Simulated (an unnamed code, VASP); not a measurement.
**BaH2: VASP beside the unnamed code**

Wanted: the spread between two codes on one cell, functional and k mesh. The cell is generated by rule, not measured, and may not be a known phase. The cell is taken from a series of VASP runs on this material, whose earlier steps may have relaxed, scaled or displaced it; both programs get it as it stands.

Program: the unnamed code. Level of theory: plane waves, with VASP 6.6.1 beside it; zone-centre phonons at PBEsol. Results are calculated unless marked as measured.

The structure was built from a prototype and need not be the compound's stable phase.

### 1. The starting structure

The structure is trigonal, space group P-3m1 (No. 164). The conventional cell has a = 3.889 Å, b = 3.889 Å, c = 6.075 Å, α = 90.00°, β = 90.00°, γ = 120.00°. Nearest to Ba lie 6 H at 2.53 Å. Nearest to H lie 3 Ba at 2.53 Å. Farther neighbours are not listed.

Coordinates:

```cif
data_structure
_symmetry_space_group_name_H-M 'P 1'
_symmetry_Int_Tables_number 1
_cell_length_a 3.8891
_cell_length_b 3.8891
_cell_length_c 6.0754
_cell_angle_alpha 90.000
_cell_angle_beta 90.000
_cell_angle_gamma 120.000
_cell_volume 79.58
loop_
_atom_site_label
_atom_site_type_symbol
_atom_site_fract_x
_atom_site_fract_y
_atom_site_fract_z
_atom_site_occupancy
Ba1 Ba 0.00000 0.00000 0.00000 1
H2 H 0.33333 0.66667 0.19337 1
H3 H 0.66667 0.33333 0.80663 1
```

### 2. VASP: zone-centre phonons, PBEsol

Second derivatives magnify differences that forces hide, and they need a tight electronic threshold.

Lines of VASP's logs that name or quote its potential files are left out.

INCAR reads:

```
SYSTEM = BaH2
PREC = Accurate
ENCUT = 400
EDIFF = 1E-08
NELM = 100
ISMEAR = 0
SIGMA = 0.02
LREAL = .FALSE.
ALGO = Normal
GGA = PS
NBANDS = 12
LORBIT = 11
LWAVE = .FALSE.
LCHARG = .FALSE.
KPAR = 4
IBRION = 8
LEPSILON = .TRUE.
```

POSCAR reads:

```
BaH2
1.0
    3.8890879980      0.0000000000      0.0000000000
   -1.9445439990      3.3680490030      0.0000000000
    0.0000000000      0.0000000000      6.0754300000
Ba H
1 2
Direct
    0.0000000000      0.0000000000      0.0000000000
    0.3333333330      0.6666666670      0.1933749905
    0.6666666670      0.3333333330      0.8066250095
```

KPOINTS reads:

```
Automatic mesh
0
Gamma
12 12 8
0 0 0
```

PAW data sets: Ba_sv and H (PBE family, release 64).

Started as:

```bash
mpirun -np 4 vasp_std
```

Numbers of over 12 decimals in the logs are rounded to 6 here.

What it wrote:

```text
[banner, memory and clock lines left out]
running    4 mpi-ranks, on    1 nodes
 distrk:  each k-point on    1 cores,    4 groups
 distr:  one band on    1 cores,    1 groups

 POSCAR found type information on POSCAR BaH
 POSCAR found :  2 types and       3 ions
|                                                                             |
|               ----> ADVICE to this user running VASP <----                  |
|                                                                             |
|     You enforced a specific xc type in the INCAR file but a different       |
|     [... a line on the potential file left out ...]
|     I HOPE YOU KNOW WHAT YOU ARE DOING!                                     |
|                                                                             |

 LDA part: xc-table for (Slater+PW92), standard interpolation
 POSCAR, INCAR and KPOINTS ok, starting setup
 FFT: planning ... GRIDC
 FFT: planning ... GRID_SOFT
 FFT: planning ... GRID
 WAVECAR not read
 entering main loop
       N       E                     dE             d eps       ncg     rms          rms(c)
DAV:   1     0.546978298486E+02    0.54698E+02   -0.42517E+03  3144   0.662E+02
DAV:   2    -0.684714120467E+01   -0.61545E+02   -0.58568E+02  4068   0.138E+02
DAV:   3    -0.103304584040E+02   -0.34833E+01   -0.34673E+01  4172   0.363E+01
DAV:   4    -0.104352755924E+02   -0.10482E+00   -0.10477E+00  4352   0.562E+00
DAV:   5    -0.104375224547E+02   -0.22469E-02   -0.22467E-02  4444   0.699E-01    0.621E+00
DAV:   6    -0.942469149006E+01    0.10128E+01   -0.76609E-01  3732   0.397E+00    0.335E+00
DAV:   7    -0.909007106229E+01    0.33462E+00   -0.10900E+00  3872   0.433E+00    0.746E-01
DAV:   8    -0.910593585906E+01   -0.15865E-01   -0.69763E-02  3664   0.138E+00    0.243E-01
DAV:   9    -0.911418825806E+01   -0.82524E-02   -0.22321E-02  3556   0.664E-01    0.151E-01
DAV:  10    -0.911479632979E+01   -0.60807E-03   -0.12288E-03  3768   0.149E-01    0.408E-02
DAV:  11    -0.911541526628E+01   -0.61894E-03   -0.66541E-04  3512   0.114E-01    0.339E-02
DAV:  12    -0.911544352444E+01   -0.28258E-04   -0.15596E-04  3940   0.539E-02    0.335E-03
DAV:  13    -0.911544861373E+01   -0.50893E-05   -0.12588E-05  3716   0.165E-02    0.573E-03
DAV:  14    -0.911544911433E+01   -0.50060E-06   -0.11560E-06  4116   0.626E-03    0.517E-04
DAV:  15    -0.911544916319E+01   -0.48861E-07   -0.98054E-08  3892   0.174E-03    0.449E-04
DAV:  16    -0.911544915587E+01    0.73214E-08   -0.74613E-09  3972   0.474E-04
   1 F= -.91154492E+01 E0= -.91154492E+01  d E =-.294348E-38
 Linear response reoptimize wavefunctions to high precision
DAV:   1    -0.911544915261E+01    0.32575E-08   -0.16012E-09  3868   0.194E-04
DAV:   2    -0.911544915261E+01    0.45475E-11   -0.55806E-11  2164   0.458E-05
 Linear response G [H, r] |phi>, progress :
  Direction:   1
       N       E                     dE             d eps       ncg     rms
RMM:   1    -0.432100071925E+02   -0.43210E+02    0.34589E+02  6974   0.800E+01
RMM:   2    -0.451378545807E+02   -0.19278E+01   -0.84905E+00  6117   0.140E+01
RMM:   3    -0.455059080169E+02   -0.36805E+00   -0.20527E+00  7187   0.460E+00
RMM:   4    -0.455477674503E+02   -0.41859E-01   -0.21486E-01  7337   0.137E+00
RMM:   5    -0.455533947687E+02   -0.56273E-02   -0.29380E-02  7530   0.453E-01
RMM:   6    -0.455540763462E+02   -0.68158E-03   -0.24622E-03  7348   0.123E-01
RMM:   7    -0.455541412947E+02   -0.64948E-04   -0.33550E-04  7478   0.391E-02
RMM:   8    -0.455541496180E+02   -0.83233E-05   -0.29279E-04  7398   0.125E-02
RMM:   9    -0.455541507593E+02   -0.11413E-05   -0.16483E-04  7538   0.458E-03
RMM:  10    -0.455541509775E+02   -0.21820E-06    0.15946E-05  7112   0.175E-03
RMM:  11    -0.455541510296E+02   -0.52094E-07   -0.31409E-05  6660   0.710E-04
RMM:  12    -0.455541510527E+02   -0.23087E-07   -0.54466E-06  5945   0.361E-04
RMM:  13    -0.455541510430E+02    0.97435E-08   -0.87610E-06  5302   0.227E-04
RMM:  14    -0.455541510319E+02    0.11079E-07    0.30897E-06  4918   0.181E-04
RMM:  15    -0.455541510253E+02    0.66120E-08   -0.65350E-06  4618   0.164E-04
RMM:  16    -0.455541510117E+02    0.13541E-07   -0.71510E-06  4387   0.158E-04
RMM:  17    -0.455541510117E+02    0.47685E-10   -0.27458E-06  4175   0.157E-04
RMM:  18    -0.455541510175E+02   -0.57714E-08   -0.43503E-06  3987   0.157E-04
 Linear response G [H, r] |phi>, progress :
  Direction:   2
       N       E                     dE             d eps       ncg     rms
RMM:   1    -0.421339543024E+02   -0.42134E+02    0.35907E+02  7001   0.802E+01
RMM:   2    -0.455707392313E+02   -0.34368E+01   -0.11092E+01  6284   0.148E+01
RMM:   3    -0.459853310588E+02   -0.41459E+00   -0.23855E+00  7421   0.487E+00
RMM:   4    -0.460303973616E+02   -0.45066E-01   -0.26191E-01  7516   0.139E+00
[...]
RMM:  12    -0.694038170916E+00    0.17937E-05   -0.10398E-06 16744   0.177E-04    0.928E-06
 change of polarisation eV/A/(eV/A) component  1 :     1.232     0.052     0.026
 dielectric tensor                  component  1 :     3.802     0.119     0.059
 Linear response to external field, progress :
  Direction:   2
       N       E                     dE             d eps       ncg     rms          rms(c)
RMM:   1    -0.610353303298E+00   -0.61035E+00   -0.22448E+00 18645   0.310E+00
[...]
change of polarisation eV/A/(eV/A) component  3 :     0.014    -0.008     0.660
 dielectric tensor                  component  3 :     0.033    -0.018     2.501
 Linear response DOF=           4
 Linear response progress:
  Degree of freedom:   1/  4
       N       E                     dE             d eps       ncg     rms          rms(c)
RMM:   1    -0.181995273626E+00   -0.18200E+00    0.27162E-01 13137   0.299E+00
RMM:   2    -0.188454051756E+00   -0.64588E-02   -0.29207E-02 13751   0.688E-01    0.677E-02
RMM:   3    -0.188918897013E+00   -0.46485E-03   -0.18999E-03 17068   0.176E-01    0.456E-02
RMM:   4    -0.189060868945E+00   -0.14197E-03   -0.17545E-04 16096   0.654E-02    0.146E-02
RMM:   5    -0.189188845702E+00   -0.12798E-03   -0.21043E-05 16704   0.212E-02    0.334E-03
RMM:   6    -0.189234851063E+00   -0.46005E-04   -0.43865E-06 17013   0.706E-03    0.651E-04
RMM:   7    -0.189241364120E+00   -0.65131E-05   -0.26063E-06 17137   0.249E-03    0.215E-04
RMM:   8    -0.189239531404E+00    0.18327E-05   -0.11871E-06 18624   0.698E-04    0.566E-05
RMM:   9    -0.189238957981E+00    0.57342E-06   -0.44091E-07 17065   0.282E-04    0.341E-05
RMM:  10    -0.189239424864E+00   -0.46688E-06   -0.25428E-07 17840   0.127E-04    0.592E-06
RMM:  11    -0.189239469631E+00   -0.44767E-07   -0.11298E-07 18800   0.453E-05    0.292E-06
RMM:  12    -0.189239480806E+00   -0.11175E-07   -0.33220E-08 18836   0.186E-05    0.160E-06
RMM:  13    -0.189239467679E+00    0.13128E-07   -0.23573E-08 17638   0.108E-05    0.835E-07
RMM:  14    -0.189239471100E+00   -0.34213E-08   -0.10979E-08 15771   0.712E-06    0.139E-07
 first order change of Fermi-energy   0.13571E-03
 force on displaced ion       1 direction 1 :  -3.493   0.000   0.000
 Born effective charge ion    1 direction 1 :   2.565   0.000   0.000
 Linear response progress:
  Degree of freedom:   2/  4
       N       E                     dE             d eps       ncg     rms          rms(c)
RMM:   1    -0.230269548956E+00   -0.23027E+00    0.25379E-01  5422   0.291E+00
RMM:   2    -0.240016326601E+00   -0.97468E-02   -0.31101E-02  5336   0.655E-01    0.817E-02
RMM:   3    -0.241066074959E+00   -0.10497E-02   -0.23522E-03  6542   0.171E-01    0.628E-02
RMM:   4    -0.242039951914E+00   -0.97388E-03   -0.21334E-04  5322   0.937E-02    0.170E-02
RMM:   5    -0.241873520990E+00    0.16643E-03   -0.26386E-05  6481   0.211E-02    0.429E-03
RMM:   6    -0.241911784310E+00   -0.38263E-04   -0.64962E-06  5827   0.115E-02    0.143E-03
RMM:   7    -0.241918479878E+00   -0.66956E-05   -0.13661E-06  6510   0.449E-03    0.471E-04
RMM:   8    -0.241918837800E+00   -0.35792E-06   -0.25072E-07  6798   0.175E-03    0.192E-04
RMM:   9    -0.241915392804E+00    0.34450E-05   -0.17680E-08  6962   0.669E-04    0.144E-04
RMM:  10    -0.241915434183E+00   -0.41379E-07   -0.89270E-08  7378   0.263E-04    0.446E-05
RMM:  11    -0.241915783061E+00   -0.34888E-06   -0.75468E-08  7428   0.113E-04    0.184E-05
RMM:  12    -0.241915836103E+00   -0.53042E-07   -0.13084E-08  7720   0.445E-05    0.910E-06
RMM:  13    -0.241915831705E+00    0.43979E-08    0.13391E-08  7248   0.231E-05    0.135E-06
 first order change of Fermi-energy  -0.18900E-04
 force on displaced ion       1 direction 3 :   0.000  -0.000  -1.688
 Born effective charge ion    1 direction 3 :   0.000   0.000   1.605
 Linear response progress:
  Degree of freedom:   3/  4
       N       E                     dE             d eps       ncg     rms          rms(c)
RMM:   1    -0.164723821201E-01   -0.16472E-01   -0.81193E-03 30374   0.452E-01
RMM:   2    -0.163207877028E-01    0.15159E-03   -0.51675E-04 27117   0.988E-02    0.905E-02
RMM:   3    -0.166787061803E-01   -0.35792E-03   -0.17862E-04 28296   0.566E-02    0.507E-02
RMM:   4    -0.174497194048E-01   -0.77101E-03   -0.12832E-04 25454   0.554E-02    0.405E-03
RMM:   5    -0.174957602044E-01   -0.46041E-04   -0.11975E-05 30059   0.124E-02    0.171E-03
RMM:   6    -0.174991164049E-01   -0.33562E-05   -0.15740E-06 30741   0.445E-03    0.621E-04
RMM:   7    -0.175048657900E-01   -0.57494E-05   -0.20910E-07 30694   0.167E-03    0.234E-04
RMM:   8    -0.175024513554E-01    0.24144E-05   -0.17746E-07 32342   0.608E-04    0.776E-05
RMM:   9    -0.175035950030E-01   -0.11436E-05   -0.14681E-07 31781   0.289E-04    0.261E-05
RMM:  10    -0.175031515850E-01    0.44342E-06   -0.62525E-09 33626   0.103E-04    0.986E-06
RMM:  11    -0.175032451161E-01   -0.93531E-07   -0.28907E-08 34963   0.376E-05    0.348E-06
RMM:  12    -0.175032398473E-01    0.52688E-08   -0.17491E-09 34607   0.144E-05    0.128E-06
 first order change of Fermi-energy   0.10517E-04
 force on displaced ion       2 direction 1 :  -2.444  -0.000  -0.000
 Born effective charge ion    2 direction 1 :  -1.282  -0.000   0.000
 Linear response progress:
  Degree of freedom:   4/  4
       N       E                     dE             d eps       ncg     rms          rms(c)
RMM:   1    -0.165813441570E-01   -0.16581E-01   -0.81171E-03  6435   0.432E-01
RMM:   2    -0.166153996734E-01   -0.34056E-04   -0.31190E-04  6224   0.763E-02    0.951E-02
RMM:   3    -0.168673640047E-01   -0.25196E-03   -0.15543E-04  5944   0.528E-02    0.505E-02
RMM:   4    -0.175026737880E-01   -0.63531E-03   -0.17861E-04  5803   0.551E-02    0.573E-03
RMM:   5    -0.175588079386E-01   -0.56134E-04   -0.14023E-05  6039   0.155E-02    0.272E-03
RMM:   6    -0.175351791377E-01    0.23629E-04   -0.29026E-06  6467   0.623E-03    0.892E-04
RMM:   7    -0.175416612931E-01   -0.64822E-05   -0.50261E-07  6265   0.312E-03    0.382E-04
RMM:   8    -0.175354552343E-01    0.62061E-05   -0.14022E-07  7067   0.124E-03    0.168E-04
RMM:   9    -0.175360033431E-01   -0.54811E-06   -0.18160E-08  6963   0.464E-04    0.386E-05
RMM:  10    -0.175360916718E-01   -0.88329E-07    0.87707E-09  7503   0.179E-04    0.157E-05
RMM:  11    -0.175360407627E-01    0.50909E-07    0.14360E-09  7090   0.717E-05    0.592E-06
RMM:  12    -0.175360211484E-01    0.19614E-07    0.51412E-09  7664   0.270E-05    0.302E-06
RMM:  13    -0.175360016477E-01    0.19501E-07    0.16815E-09  7139   0.119E-05    0.978E-07
RMM:  14    -0.175360134938E-01   -0.11846E-07    0.12302E-09  7273   0.504E-06    0.775E-07
RMM:  15    -0.175360091185E-01    0.43753E-08    0.11779E-09  5853   0.266E-06    0.254E-07
 first order change of Fermi-energy  -0.16403E+01
 force on displaced ion       2 direction 3 :   0.000  -0.000  -1.563
 Born effective charge ion    2 direction 3 :  -0.000   0.000  -0.802
 Born effective charges drift removed
 Linear response finished
```

(Continued in part 2 of 2.)

[Lines on the potential files, build, host, timing and source positions are cut from VASP's logs without a mark.]

[Logs are printed without paths, hosts, clocks, repeated set-up lines and the standing remarks that a program may print on its own settings, such as how far it seeks lower states.]

[Hosts, paths, dates, database ids (printed as entryN), source tags and the programs' standing remarks are cut or masked in the printed files.]
